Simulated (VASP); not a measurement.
The system is Sn3P4.

```
Sn P
1.0
    -2.69500    2.69500    5.39000
     2.69500   -2.69500    5.39000
     2.69500    2.69500   -5.39000
Sn P
3 4
Direct
  0.75000 0.25000 0.50000
  0.25000 0.75000 0.50000
  0.00000 0.00000 0.00000
  0.87500 0.37500 0.00000
  0.37500 0.87500 0.00000
  0.62500 0.62500 0.50000
  0.12500 0.12500 0.50000
```

The cell was built by a generator and needn't be a form met in nature.

* Program: VASP 6.6.1
* Task: relaxation of cell and atoms
* Functional: PBE
* Potentials or basis: VASP PAW PBE potentials, release 64 (Sn_d, P)
* Cutoff: 520 eV
* k mesh: 4 × 4 × 4
* Occupations: gaussian, width 0.15 eV
* Spin: no spin polarisation

At the start: pressure 23.7 GPa; volume 22.37 Å³/atom.

Q: Where does the relaxation end?

A: Over 9 steps the energy falls by 467.6 meV/atom and the volume is 25.80 Å³/atom (+15.3 %); space group I-42m (No. 121, to 0.05 Å).

Step by step:
| step | energy change (eV) | largest force (eV/Å) | pressure (GPa) | volume (Å³) |
| --- | --- | --- | --- | --- |
| 1 | 0.0000 | 2.9932 | 23.68 | 156.59 |
| 2 | -1.5817 | 0.5485 | -7.53 | 244.12 |
| 3 | -2.9580 | 0.5507 | -1.03 | 200.13 |
| 4 | -2.9597 | 0.5872 | -0.46 | 199.07 |
| 5 | -3.0255 | 0.5234 | -0.69 | 197.00 |
| 6 | -3.1727 | 0.3487 | -0.42 | 190.86 |
| 7 | -3.2286 | 0.4427 | 0.28 | 178.97 |
| 8 | -3.2456 | 0.3406 | -0.04 | 183.02 |
| 9 | -3.2729 | 0.0784 | -0.07 | 180.62 |

Final structure:
```
Sn P
1.0
    -2.83224    2.83224    5.62935
     2.83224   -2.83224    5.62935
     2.83224    2.83224   -5.62935
Sn P
3 4
Cartesian
  0.0000 2.8322 2.8147
  2.8322 0.0000 2.8147
  0.0000 0.0000 0.0000
  -1.2289 1.2289 6.8591
  1.2289 -1.2289 6.8591
  1.2289 1.2289 4.3996
  1.6033 1.6033 -1.2297
```

Caveat: the volume moved by over 15 % at a fixed basis, so the end points are rough.

The PBE cell relaxation behind this (7 atoms in its input) took 3.3 min of wall time on one MPI rank of Intel Xeon 6975P-C (Granite Rapids). Launch command: `mpirun -np 1 vasp_std > vasp.out`. The host was shared with other jobs, which can slow a run.
